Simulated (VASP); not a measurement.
Computed with PBE GGA, VASP's PBE PAW potentials (set 64) (plane waves; VASP).

VASP ran on this input.

### POSCAR
```
CdTe
1
    0.0000000000     3.3048000000     3.3048000000
    3.3048000000     0.0000000000     3.3048000000
    3.3048000000     3.3048000000     0.0000000000
Cd Te
1 1
Direct
  0.0000000000   0.0000000000   0.0000000000
  0.2500000000   0.2500000000   0.2500000000
```

### INCAR
```
ALGO=Normal
EDIFF=1E-6
ENCUT=400
GGA=PE
ISIF=2
ISMEAR=0
LASPH=.TRUE.
LCHARG=.FALSE.
LMAXMIX=4
LREAL=.FALSE.
LWAVE=.FALSE.
NELM=100
PREC=Accurate
SIGMA=0.05
SYSTEM=CdTe
```

File KPOINTS:
```
Automatic mesh
0
Gamma
5 5 5
0 0 0
```

POTCAR, in this order: Cd Te (PBE.64 set). Program: vasp_std.

Gaps are read on the run's mesh, which can miss a band edge. Unless said otherwise, spin-orbit coupling is left out, though it shifts the bands of the heavy elements here.

Task: What does the run give for the energy per atom (σ→0), band gap (on the k-mesh)?

Result: 
```
Quantity                           Value
------------------------  --------------
energy per atom (σ→0)     -2.397 eV/atom
band gap (on the k-mesh)         0.59 eV
```

**OSZICAR**
```
...
DAV:   7    -0.479187839812E+01    0.16016E-01   -0.11956E-01   290   0.249E+00    0.168E+00
DAV:   8    -0.479272771284E+01   -0.84931E-03   -0.10345E-02   260   0.138E+00    0.488E-01
DAV:   9    -0.479309112885E+01   -0.36342E-03   -0.10238E-03   300   0.360E-01    0.106E-01
DAV:  10    -0.479316433786E+01   -0.73209E-04   -0.13076E-04   275   0.119E-01    0.521E-02
DAV:  11    -0.479321154266E+01   -0.47205E-04   -0.90569E-05   273   0.648E-02    0.361E-02
DAV:  12    -0.479321038423E+01    0.11584E-05   -0.35039E-06   310   0.162E-02    0.207E-02
DAV:  13    -0.479321022657E+01    0.15766E-06   -0.62920E-07   190   0.439E-03
   1 F= -.47932102E+01 E0= -.47932102E+01  d E =-.165862E-12
```

The compound is CdTe in the zinc blende structure. The cell was not relaxed at this level. The run is one of a series of settings (KPOINTS 5×5×5 Γ-centred mesh against the base run), some of them coarse on purpose.
